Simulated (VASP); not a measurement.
These are PBE GGA, VASP's PBE PAW potentials (set 64) (plane waves; VASP) values and carry that method's errors.

VASP ran on this input.

KPOINTS:
```
Automatic mesh
0
Gamma
6 4 1
0 0 0
```

**INCAR**
```
ALGO  =  Normal
DIPOL  =  0.5 0.5 0.5
EDIFF  =  1E-5
EDIFFG  =  -0.03
ENCUT  =  450
GGA  =  PE
IBRION  =  2
IDIPOL  =  3
ISIF  =  2
ISMEAR  =  0
LASPH  =  .TRUE.
LCHARG  =  .FALSE.
LDIPOL  =  .TRUE.
LMAXMIX  =  4
LREAL  =  Auto
LWAVE  =  .TRUE.
NELM  =  100
NELMIN  =  4
NSW  =  120
PREC  =  Normal
SIGMA  =  0.05
SYSTEM  =  YN(110) slab
```

**POSCAR**
```
YN(110) slab
1.0
  3.4683187865   0.0000000000   0.0000000000
  0.0000000000   4.9049435976   0.0000000000
  0.0000000000   0.0000000000  32.4182648269
Y N
10 10
Cartesian
  0.0000000000   0.0000000000   8.4977093283
  1.7341593932   2.4524717988  10.0231233053
  0.0000000000   0.0000000000  11.9117889450
  1.7341593932   2.4524717988  13.5610093840
  0.0000000000   0.0000000000  15.3697661243
  1.7341593932   2.4524717988  17.0484987026
  0.0000000000   0.0000000000  18.8572554429
  1.7341593932   2.4524717988  20.5064758819
  0.0000000000   0.0000000000  22.3951415216
  1.7341593932   2.4524717988  23.9205554986
  1.7341593932   0.0000000000   9.9741704513
  0.0000000000   2.4524717988   8.5738261466
  1.7341593932   0.0000000000  13.5477483135
  0.0000000000   2.4524717988  11.9368621160
  1.7341593932   0.0000000000  17.0380011594
  0.0000000000   2.4524717988  15.3802636675
  1.7341593932   0.0000000000  20.4814027109
  0.0000000000   2.4524717988  18.8705165134
  1.7341593932   0.0000000000  23.8444386803
  0.0000000000   2.4524717988  22.4440943756
```

POTCAR, in this order: Y_sv N (PBE.64 set). Program: vasp_std.

Output of the run:

OUTCAR:
```
 ion  position               nearest neighbor table
   1  0.000  0.000  0.262-  11 2.28  11 2.28  12 2.45  12 2.45   2 3.37   2 3.37   2 3.37   2 3.37
                             3 3.41
   2  0.500  0.500  0.309-  12 2.26  12 2.26  11 2.45  11 2.45  14 2.58  14 2.58   1 3.37   1 3.37
                             1 3.37   1 3.37   4 3.54   3 3.55   3 3.55   3 3.55   3 3.55
   3  0.000  0.000  0.367-  13 2.38  13 2.38  14 2.45  14 2.45  11 2.60  11 2.60   1 3.41   4 3.43
                             4 3.43   4 3.43   4 3.43   5 3.46   2 3.55   2 3.55   2 3.55   2 3.55
   4  0.500  0.500  0.418-  14 2.38  14 2.38  13 2.45  13 2.45  16 2.51  16 2.51   3 3.43   3 3.43
                             3 3.43   3 3.43   6 3.49   5 3.51   5 3.51   5 3.51   5 3.51   2 3.54
   5  0.000  0.000  0.474-  15 2.41  15 2.41  16 2.45  16 2.45  13 2.52  13 2.52   6 3.44   6 3.44
                             6 3.44   6 3.44   3 3.46   7 3.49   4 3.51   4 3.51   4 3.51   4 3.51
   6  0.500  0.500  0.526-  16 2.41  16 2.41  15 2.45  15 2.45  18 2.52  18 2.52   5 3.44   5 3.44
                             5 3.44   5 3.44   8 3.46   4 3.49   7 3.51   7 3.51   7 3.51   7 3.51
   7  0.000  0.000  0.582-  17 2.38  17 2.38  18 2.45  18 2.45  15 2.51  15 2.51   8 3.43   8 3.43
                             8 3.43   8 3.43   5 3.49   6 3.51   6 3.51   6 3.51   6 3.51   9 3.54
   8  0.500  0.500  0.633-  18 2.38  18 2.38  17 2.45  17 2.45  20 2.60  20 2.60  10 3.41   7 3.43
                             7 3.43   7 3.43   7 3.43   6 3.46   9 3.55   9 3.55   9 3.55   9 3.55
   9  0.000  0.000  0.691-  19 2.26  19 2.26  20 2.45  20 2.45  17 2.58  17 2.58  10 3.37  10 3.37
                            10 3.37  10 3.37   7 3.54   8 3.55   8 3.55   8 3.55   8 3.55
  10  0.500  0.500  0.738-  20 2.28  20 2.28  19 2.45  19 2.45   9 3.37   9 3.37   9 3.37   9 3.37
                             8 3.41
  11  0.500  0.000  0.308-   1 2.28   1 2.28   2 2.45   2 2.45   3 2.60   3 2.60
  12  0.000  0.500  0.264-   2 2.26   2 2.26   1 2.45   1 2.45
  13  0.500  0.000  0.418-   3 2.38   3 2.38   4 2.45   4 2.45   5 2.52   5 2.52
  14  0.000  0.500  0.368-   4 2.38   4 2.38   3 2.45   3 2.45   2 2.58   2 2.58
  15  0.500  0.000  0.526-   5 2.41   5 2.41   6 2.45   6 2.45   7 2.51   7 2.51
  16  0.000  0.500  0.474-   6 2.41   6 2.41   5 2.45   5 2.45   4 2.51   4 2.51
  17  0.500  0.000  0.632-   7 2.38   7 2.38   8 2.45   8 2.45   9 2.58   9 2.58
  18  0.000  0.500  0.582-   8 2.38   8 2.38   7 2.45   7 2.45   6 2.52   6 2.52
  19  0.500  0.000  0.736-   9 2.26   9 2.26  10 2.45  10 2.45
  20  0.000  0.500  0.692-  10 2.28  10 2.28   9 2.45   9 2.45   8 2.60   8 2.60
  LATTYP: Found a simple orthorhombic cell.
 ALAT       =     3.4683187865
 B/A-ratio  =     1.4142136002
 C/A-ratio  =     9.3469680334
 Subroutine PRICEL returns:
 Original cell was already a primitive cell.
 Subroutine GETGRP returns: Found  8 space group operations
The static configuration has the point symmetry C_2v.
 The point group associated with its full space group is D_2h.
The dynamic configuration has the point symmetry C_2v.
 Subroutine INISYM returns: Found  8 space group operations
 Subroutine IBZKPT returns following result:
 Found     12 irreducible k-points:

 Following reciprocal coordinates:
            Coordinates               Weight
  0.000000  0.000000  0.000000      1.000000
  0.166667  0.000000  0.000000      2.000000
  0.333333  0.000000  0.000000      2.000000
  0.500000  0.000000  0.000000      1.000000
  0.000000  0.250000  0.000000      2.000000
  0.166667  0.250000  0.000000      4.000000
  0.333333  0.250000  0.000000      4.000000
  0.500000  0.250000  0.000000      2.000000
  0.000000  0.500000  0.000000      1.000000
  0.166667  0.500000  0.000000      2.000000
  0.333333  0.500000  0.000000      2.000000
  0.500000  0.500000  0.000000      1.000000
   k-points           NKPTS =     12   k-points in BZ     NKDIM =     12   number of bands    NBANDS=     96
   number of dos      NEDOS =    301   number of ions     NIONS =     20
   total plane-waves  NPLWV =  84672
   dimension x,y,z NGX =    18 NGY =   28 NGZ =  168
   dimension x,y,z NGXF=    36 NGYF=   56 NGZF=  336
   ions per type =              10  10
   PREC   = normal    normal or accurate (medium, high low for compatibility)
   ISTART =      0    job   : 0-new  1-cont  2-samecut
   ICHARG =      2    charge: 1-file 2-atom 10-const
   ISPIN  =      1    spin polarized calculation?
   LNONCOLLINEAR =      F non collinear calculations
   LSORBIT =      F    spin-orbit coupling
   INIWAV =      1    electr: 0-lowe 1-rand  2-diag
   ENCUT  =  450.0 eV  33.07 Ry    5.75 a.u.   6.00  8.48 56.07*2*pi/ulx,y,z
   NELM   =    100;   NELMIN=  4; NELMDL= -5     # of ELM steps
   EDIFF  = 0.1E-04   stopping-criterion for ELM
...
```

File OSZICAR:
```
       N       E                     dE             d eps       ncg     rms          rms(c)
DAV:   1     0.126172899418E+04    0.12617E+04   -0.74366E+04  2464   0.141E+03
DAV:   2    -0.471275552155E+02   -0.13089E+04   -0.12544E+04  2760   0.402E+02
DAV:   3    -0.203230792150E+03   -0.15610E+03   -0.15346E+03  3240   0.108E+02
DAV:   4    -0.218600104095E+03   -0.15369E+02   -0.15342E+02  4208   0.299E+01
DAV:   5    -0.220227255177E+03   -0.16272E+01   -0.16266E+01  3536   0.815E+00    0.101E+02
DAV:   6    -0.179840477269E+03    0.40387E+02   -0.27679E+02  2816   0.408E+01    0.109E+02
DAV:   7    -0.180507209922E+03   -0.66673E+00   -0.27059E+01  3136   0.128E+01    0.969E+01
DAV:   8    -0.209828328027E+03   -0.29321E+02   -0.65691E+01  2912   0.353E+01    0.477E+01
DAV:   9    -0.193072882412E+03    0.16755E+02   -0.27533E+02  2968   0.300E+01    0.536E+01
DAV:  10    -0.183706275044E+03    0.93666E+01   -0.75027E+01  2872   0.165E+01    0.183E+01
DAV:  11    -0.179030602629E+03    0.46757E+01   -0.14476E+01  2944   0.920E+00    0.106E+01
DAV:  12    -0.178581586257E+03    0.44902E+00   -0.27731E+00  3168   0.401E+00    0.755E+00
DAV:  13    -0.178407831604E+03    0.17375E+00   -0.18668E-01  3504   0.132E+00    0.671E+00
DAV:  14    -0.178234023503E+03    0.17381E+00   -0.82363E-02  3184   0.878E-01    0.576E+00
DAV:  15    -0.177851875250E+03    0.38215E+00   -0.46135E-01  3176   0.304E+00    0.340E+00
DAV:  16    -0.177774423497E+03    0.77452E-01   -0.45585E-01  3056   0.236E+00    0.220E+00
DAV:  17    -0.177768958667E+03    0.54648E-02   -0.11897E-01  3344   0.137E+00    0.144E+00
DAV:  18    -0.177767443555E+03    0.15151E-02   -0.38592E-02  3152   0.561E-01    0.135E+00
DAV:  19    -0.177769312679E+03   -0.18691E-02   -0.95416E-03  3264   0.634E-01    0.905E-01
DAV:  20    -0.177776702757E+03   -0.73901E-02   -0.35506E-02  3256   0.826E-01    0.415E-01
DAV:  21    -0.177773840789E+03    0.28620E-02   -0.13860E-02  2952   0.379E-01    0.425E-01
DAV:  22    -0.177771609758E+03    0.22310E-02   -0.12755E-03  3544   0.159E-01    0.387E-01
DAV:  23    -0.177768655992E+03    0.29538E-02   -0.80395E-04  3216   0.200E-01    0.314E-01
DAV:  24    -0.177763232449E+03    0.54235E-02   -0.73777E-03  3320   0.637E-01    0.181E-01
DAV:  25    -0.177763903037E+03   -0.67059E-03   -0.63326E-03  2704   0.179E-01    0.173E-01
DAV:  26    -0.177763920232E+03   -0.17194E-04   -0.31630E-04  2848   0.372E-02    0.171E-01
DAV:  27    -0.177763938600E+03   -0.18369E-04   -0.95580E-06  1728   0.117E-02    0.176E-01
DAV:  28    -0.177763968880E+03   -0.30280E-04   -0.61895E-06  1600   0.949E-03    0.172E-01
DAV:  29    -0.177764387572E+03   -0.41869E-03   -0.78540E-04  2576   0.997E-02    0.290E-01
DAV:  30    -0.177764480774E+03   -0.93202E-04   -0.32325E-04  2872   0.750E-02    0.407E-01
DAV:  31    -0.177764495882E+03   -0.15109E-04   -0.78467E-05  2824   0.303E-02    0.454E-01
DAV:  32    -0.177764367417E+03    0.12847E-03   -0.29394E-05  2112   0.338E-02    0.450E-01
DAV:  33    -0.177764564980E+03   -0.19756E-03   -0.27450E-03  3168   0.348E-01    0.602E-01
DAV:  34    -0.177764824140E+03   -0.25916E-03   -0.17526E-03  2744   0.920E-02    0.591E-01
DAV:  35    -0.177764796828E+03    0.27312E-04   -0.12347E-04  2552   0.281E-02    0.549E-01
DAV:  36    -0.177764681016E+03    0.11581E-03   -0.51041E-05  2296   0.309E-02    0.469E-01
DAV:  37    -0.177764546471E+03    0.13454E-03   -0.33553E-04  2624   0.856E-02    0.258E-01
DAV:  38    -0.177764327462E+03    0.21901E-03   -0.23745E-04  2944   0.757E-02    0.136E-01
DAV:  39    -0.177764229548E+03    0.97914E-04   -0.28616E-04  3104   0.686E-02    0.652E-02
DAV:  40    -0.177764196505E+03    0.33043E-04   -0.77015E-05  2616   0.388E-02    0.555E-02
DAV:  41    -0.177764229603E+03   -0.33098E-04   -0.60864E-05  2056   0.232E-02    0.523E-02
DAV:  42    -0.177764217245E+03    0.12357E-04   -0.66836E-06  1632   0.214E-02    0.539E-02
DAV:  43    -0.177764231751E+03   -0.14506E-04   -0.54440E-05  2048   0.204E-02    0.444E-02
DAV:  44    -0.177764216781E+03    0.14970E-04   -0.18671E-05  1968   0.309E-02    0.332E-02
DAV:  45    -0.177764218200E+03   -0.14191E-05   -0.31644E-05  2112   0.187E-02
   1 F= -.17776422E+03 E0= -.17776422E+03  d E =-.177764E+03
       N       E                     dE             d eps       ncg     rms          rms(c)
DAV:   1    -0.177765820405E+03   -0.16036E-02   -0.60999E-01  2496   0.279E+00    0.328E-01
DAV:   2    -0.177767307834E+03   -0.14874E-02   -0.19368E-02  2824   0.434E-01    0.211E-01
DAV:   3    -0.177767338686E+03   -0.30852E-04   -0.13425E-03  3048   0.104E-01    0.115E-01
DAV:   4    -0.177767322496E+03    0.16190E-04   -0.20628E-04  2984   0.490E-02    0.446E-02
DAV:   5    -0.177767323868E+03   -0.13721E-05   -0.54473E-05  2296   0.237E-02
   2 F= -.17776732E+03 E0= -.17776732E+03  d E =-.310567E-02
       N       E                     dE             d eps       ncg     rms          rms(c)
DAV:   1    -0.177767254375E+03    0.68121E-04   -0.36289E-01  2512   0.215E+00    0.255E-01
DAV:   2    -0.177768151310E+03   -0.89694E-03   -0.11466E-02  2824   0.332E-01    0.163E-01
DAV:   3    -0.177768168943E+03   -0.17633E-04   -0.75159E-04  3000   0.779E-02    0.863E-02
DAV:   4    -0.177768159693E+03    0.92499E-05   -0.11543E-04  2840   0.368E-02    0.324E-02
DAV:   5    -0.177768159859E+03   -0.16566E-06   -0.29916E-05  2080   0.180E-02
   3 F= -.17776816E+03 E0= -.17776816E+03  d E =-.394166E-02
       N       E                     dE             d eps       ncg     rms          rms(c)
DAV:   1    -0.177768616633E+03   -0.45694E-03   -0.37844E-01  2512   0.202E+00    0.287E-01
DAV:   2    -0.177769172357E+03   -0.55572E-03   -0.81578E-03  2808   0.288E-01    0.161E-01
DAV:   3    -0.177769137188E+03    0.35169E-04   -0.68990E-04  2952   0.915E-02    0.736E-02
DAV:   4    -0.177769133230E+03    0.39580E-05   -0.19109E-04  2856   0.405E-02    0.323E-02
DAV:   5    -0.177769131579E+03    0.16516E-05   -0.27536E-05  1928   0.168E-02
   4 F= -.17776913E+03 E0= -.17776913E+03  d E =-.971720E-03
```

OUTCAR:
```
------------------------ aborting loop because EDIFF is reached ----------------------------------------
  FORCE on cell =-STRESS in cart. coord.  units (eV):
  Direction    XX          YY          ZZ          XY          YZ          ZX
  --------------------------------------------------------------------------------------
  Total        6.2531621    -11.4644730     -2.2463685      0.0000000      0.0000000      0.0000000
  in kB       18.1663415    -33.3059546     -6.5260259      0.0000000      0.0000000      0.0000000
  external PRESSURE =      -7.2218797 kB  Pullay stress =       0.0000000 kB
  volume of cell :      551.50
      direct lattice vectors                 reciprocal lattice vectors
     3.468318786  0.000000000  0.000000000     0.288324131  0.000000000  0.000000000
     0.000000000  4.904943598  0.000000000     0.000000000  0.203875943  0.000000000
     0.000000000  0.000000000 32.418264827     0.000000000  0.000000000  0.030846808
 POSITION                                       TOTAL-FORCE (eV/Angst)
 -----------------------------------------------------------------------------------
      0.00000      0.00000      8.49922         0.000000      0.000000      0.005138
      1.73416      2.45247     10.02992         0.000000      0.000000      0.011819
      0.00000      0.00000     11.90603         0.000000      0.000000      0.018797
      1.73416      2.45247     13.57084         0.000000      0.000000     -0.002796
      0.00000      0.00000     15.36302         0.000000      0.000000      0.009050
      1.73416      2.45247     17.05525         0.000000      0.000000     -0.009050
      0.00000      0.00000     18.84742         0.000000      0.000000      0.002796
      1.73416      2.45247     20.51224         0.000000      0.000000     -0.018797
      0.00000      0.00000     22.38835         0.000000      0.000000     -0.011819
      1.73416      2.45247     23.91905         0.000000      0.000000     -0.005138
      1.73416      0.00000      9.97402         0.000000      0.000000      0.000329
      0.00000      2.45247      8.57601         0.000000      0.000000      0.029910
      1.73416      0.00000     13.53671         0.000000      0.000000     -0.010371
      0.00000      2.45247     11.94558         0.000000      0.000000      0.014523
      1.73416      0.00000     17.02893         0.000000      0.000000     -0.019486
      0.00000      2.45247     15.38933         0.000000      0.000000      0.019486
      1.73416      0.00000     20.47268         0.000000      0.000000     -0.014523
      0.00000      2.45247     18.88156         0.000000      0.000000      0.010371
      1.73416      0.00000     23.84226         0.000000      0.000000     -0.029910
      0.00000      2.45247     22.44424         0.000000      0.000000     -0.000329
 -----------------------------------------------------------------------------------
    total drift:                                0.000000     -0.000000      0.000000
  FREE ENERGIE OF THE ION-ELECTRON SYSTEM (eV)
  ---------------------------------------------------
  free  energy   TOTEN  =      -177.7691315785 eV

  energy  without entropy=     -177.7691315785  energy(sigma->0) =     -177.76913158

 reached required accuracy - stopping structural energy minimisation
```
(Selected blocks of OUTCAR.)

**CONTCAR**
```
YN(110) slab
   1.00000000000000
     3.4683187864999998    0.0000000000000000    0.0000000000000000
     0.0000000000000000    4.9049435976000000    0.0000000000000000
     0.0000000000000000    0.0000000000000000   32.4182648268999998
  Y               N
    10    10
Direct
     0.0000000000000000    0.0000000000000000    0.2621737996289737
     0.5000000000000000    0.5000000000000000    0.3093910012075380
     0.0000000000000000    0.0000000000000000    0.3672630025201211
     0.5000000000000000    0.5000000000000000    0.4186171659324318
     0.0000000000000000    0.0000000000000000    0.4739000830658095
     0.5000000000000000    0.5000000000000000    0.5260999169341904
     0.0000000000000000    0.0000000000000000    0.5813828340675683
     0.5000000000000000    0.5000000000000000    0.6327369974798789
     0.0000000000000000    0.0000000000000000    0.6906089987924620
     0.5000000000000000    0.5000000000000000    0.7378262003710262
     0.5000000000000000    0.0000000000000000    0.3076667229626162
     0.0000000000000000    0.5000000000000000    0.2645424982362335
     0.5000000000000000    0.0000000000000000    0.4175642473063720
     0.0000000000000000    0.5000000000000000    0.3684830921225326
     0.5000000000000000    0.0000000000000000    0.5252882025206477
     0.0000000000000000    0.5000000000000000    0.4747117974793524
     0.5000000000000000    0.0000000000000000    0.6315169078774675
     0.0000000000000000    0.5000000000000000    0.5824357526936280
     0.5000000000000000    0.0000000000000000    0.7354575017637666
     0.0000000000000000    0.5000000000000000    0.6923332770373838
```

At this cut-off the stress carries a Pulay error, which pulls relaxed volumes low.

The cell is a thin slab with vacuum, built from YN (rock salt): (110) face.
